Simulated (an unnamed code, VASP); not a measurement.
# Cross-check of MgIn2Se2I2 between VASP and the unnamed code, part 2 of 2

One calculation is typed for both programs; each brings its own data sets. How far apart do they land? Of the first pair: The structure shown is the start of the unnamed-code relaxation below; VASP solves that cell, so the two are compared at the walk's first step.

VASP 6.6.1 and the unnamed code.

So far: Set-up; the unnamed code: relaxation, PBE with D3(BJ); VASP: single point, PBE with D3(BJ), start cell, pair 1.

**4. Differences**

Known differences besides the potentials themselves: the unnamed code cuts the interaction across the vacuum, VASP repeats the sheet with a dipole correction (LDIPOL); the data sets hold 102 valence electrons in the unnamed code (on its default PAW (the set named soft_2) files) and 54 in VASP; the cutoff is 420 eV in the unnamed code and 520 eV in VASP. Total energies have different zeros and are not compared.

Forces (eV/Å; atoms numbered as in POSCAR):

| atom | unnamed code x, y, z | VASP x, y, z |
| --- | --- | --- |
| Mg1 | 0.000, 0.000, 0.021 | 0.000, 0.000, 0.021 |
| I2 | 0.000, 0.000, -0.046 | 0.000, 0.000, -0.056 |
| I3 | 0.000, 0.000, -0.015 | 0.000, 0.000, -0.006 |
| In4 | 0.000, 0.000, 0.157 | 0.000, 0.000, 0.145 |
| In5 | 0.000, 0.000, -0.152 | 0.000, 0.000, -0.139 |
| Se6 | 0.000, 0.000, -0.253 | 0.000, 0.000, -0.241 |
| Se7 | 0.000, 0.000, 0.288 | 0.000, 0.000, 0.275 |

The forces differ by 6.4 meV/Å r.m.s., which is 7.0 % of the r.m.s. force of 0.092 eV/Å (both taken over all components). Where the cell holds vacuum, a pressure given here is an average over it and none of the material.

**5. The unnamed code: relaxation, PBE with D3(BJ)**

This run makes the geometry at which the two programs are then compared.

The structure compared here is the end of the unnamed-code relaxation.

This is the run of step 2 again, met here at its other cell.

**6. VASP: single point, PBE with D3(BJ), relaxed cell, pair 2**

The same cell, functional, mesh and smearing now go to VASP, with its own data sets.

File INCAR:

```
SYSTEM = MgIn2Se2I2
PREC = Accurate
ENCUT = 520
EDIFF = 1E-06
NELM = 120
ISMEAR = -1
SIGMA = 0.02
LREAL = .FALSE.
ALGO = Normal
GGA = PE
IVDW = 12
NBANDS = 34
LORBIT = 11
LWAVE = .FALSE.
LCHARG = .FALSE.
ISIF = 2
LDIPOL = .TRUE.
IDIPOL = 3
DIPOL = 0.5 0.5 0.501
LVHAR = .TRUE.
LASPH = .TRUE.
GGA_COMPAT = .FALSE.
EFERMI = MIDGAP
NELMDL = -8
KPAR = 2
```

File POSCAR:

```
MgIn2Se2I2
1.0
    4.0677755155      0.0000000000      0.0000000000
   -2.0338877578      3.5227969333      0.0000000000
    0.0000000000      0.0000000000     50.9000000000
Mg I In Se
1 2 2 2
Direct
    0.0000000000      0.0000000000      0.4149652805
    0.3333333333      0.6666666667      0.4482872370
    0.6666666667      0.3333333333      0.3815313247
    0.3333333333      0.6666666667      0.5923234671
    0.3333333333      0.6666666667      0.5373812494
    0.6666666667      0.3333333333      0.6173119127
    0.6666666667      0.3333333333      0.5124234973
```

File KPOINTS:

```
Automatic mesh
0
Gamma
6 6 1
0 0 0
```

PAW data sets: Mg, I, In_d and Se (PBE family, release 64).

On the command line:

```console
$ mpirun -np 2 vasp_std
```

Numbers of over 12 decimals in the logs are rounded to 6 here.

Log:

```text
[banner, memory and clock lines left out]
running    2 mpi-ranks, on    1 nodes
[...]
LDA part: xc-table for (Slater+PW92), standard interpolation
 [... a notice as in an earlier step ...]

 POSCAR, INCAR and KPOINTS ok, starting setup
[...]
entering main loop
       N       E                     dE             d eps       ncg     rms          rms(c)
DAV:   1     0.425055534905E+03    0.42506E+03   -0.19423E+04   548   0.118E+03
DAV:   2     0.338823225747E+02   -0.39117E+03   -0.38404E+03   650   0.260E+02
DAV:   3    -0.200840860677E+02   -0.53966E+02   -0.53667E+02   566   0.116E+02
DAV:   4    -0.224318956073E+02   -0.23478E+01   -0.23442E+01   662   0.296E+01
[...]
DAV:  24    -0.218601022376E+02   -0.22958E-05   -0.29049E-08   350   0.166E-03    0.357E-04
DAV:  25    -0.218601044587E+02   -0.22211E-05   -0.26146E-08   344   0.979E-04    0.288E-04
DAV:  26    -0.218601052199E+02   -0.76115E-06   -0.38342E-09   320   0.972E-04
   1 F= -.23715273E+02 E0= -.23715273E+02  d E =-.679494E-16
```

OUTCAR, selected parts (step 6):

```text
 Edisp (eV)   -1.85517

  Total       0.01243     0.01243     0.00220    -0.00000     0.00000     0.00000
  in kB       0.02729     0.02729     0.00484    -0.00000     0.00000     0.00000
  external pressure =        0.02 kB  Pullay stress =        0.00 kB

 POSITION                                       TOTAL-FORCE (eV/Angst)
 -----------------------------------------------------------------------------------
      0.00000      0.00000     21.12173        -0.000000      0.000000     -0.001585
     -0.00000      2.34853     22.81782         0.000000     -0.000000     -0.009559
      2.03389      1.17427     19.41994        -0.000000     -0.000000      0.006561
     -0.00000      2.34853     30.14926        -0.000000      0.000000     -0.013963
     -0.00000      2.34853     27.35271         0.000000      0.000000      0.016592
      2.03389      1.17427     31.42118        -0.000000      0.000000      0.013663
      2.03389      1.17427     26.08236         0.000000      0.000000     -0.011709
 -----------------------------------------------------------------------------------
    total drift:                               -0.000000     -0.000000      0.001968

  FREE ENERGIE OF THE ION-ELECTRON SYSTEM (eV)
  ---------------------------------------------------
  free  energy   TOTEN  =       -23.7152728283 eV

  energy  without entropy=      -23.7152728283  energy(sigma->0) =      -23.71527283

[... 1 part as in an earlier step ...]

[... 2 further parts left out ...]
[key lines of the parts left out:]
E-fermi :  -2.3729
```

**7. Comparison**

What differs besides the data sets and the points named for the pairs above, as far as they apply: the data sets hold 102 valence electrons in the unnamed code (on its default PAW (the set named soft_2) files) and 54 in VASP. Total energies have different zeros and are not compared.

The two programs side by side:

| quantity | unnamed code | VASP | difference |
| --- | --- | --- | --- |
| gap on the k mesh (eV) | 1.440 | 1.427 | +0.013 |

The largest component of a force difference here is 15 meV/Å. A gap on the mesh is an upper bound, since the band edges may lie between its points. Where the cell holds vacuum, a pressure given here is an average over it and none of the material.

**8. What came out**

| Item | Value |
| --- | --- |
| r.m.s. force difference (single point, PBE with D3(BJ), start cell, pair 1) | 6.4 meV/Å |
| difference in gap on the k mesh (single point, PBE with D3(BJ), relaxed cell, pair 2) | 0.013 eV |
| r.m.s. force difference (single point, PBE with D3(BJ), relaxed cell, pair 2) | 7.0 meV/Å |

**Reading.** The r.m.s. force difference is 7.0 meV/Å (single point, PBE with D3(BJ), relaxed cell, pair 2), within the 12 meV/Å picked in this series as the mark of a large difference. The data sets hold unlike numbers of valence electrons (102 in the unnamed code and 54 in VASP), so part of the differences may come from the potentials. Such differences can come from data sets, numerical settings and the points named under the comparisons, not from the functional's error against experiment.

[Lines on the potential files, build, host, timing and source positions are cut from VASP's logs without a mark.]

[Logs are printed without paths, hosts, clocks, repeated set-up lines and the standing remarks that a program may print on its own settings, such as how far it seeks lower states.]

[Hosts, paths, dates, database ids (printed as entryN), source tags and the programs' standing remarks are cut or masked in the printed files.]

[VASP runs that did not converge can be left out without a line of their own.]
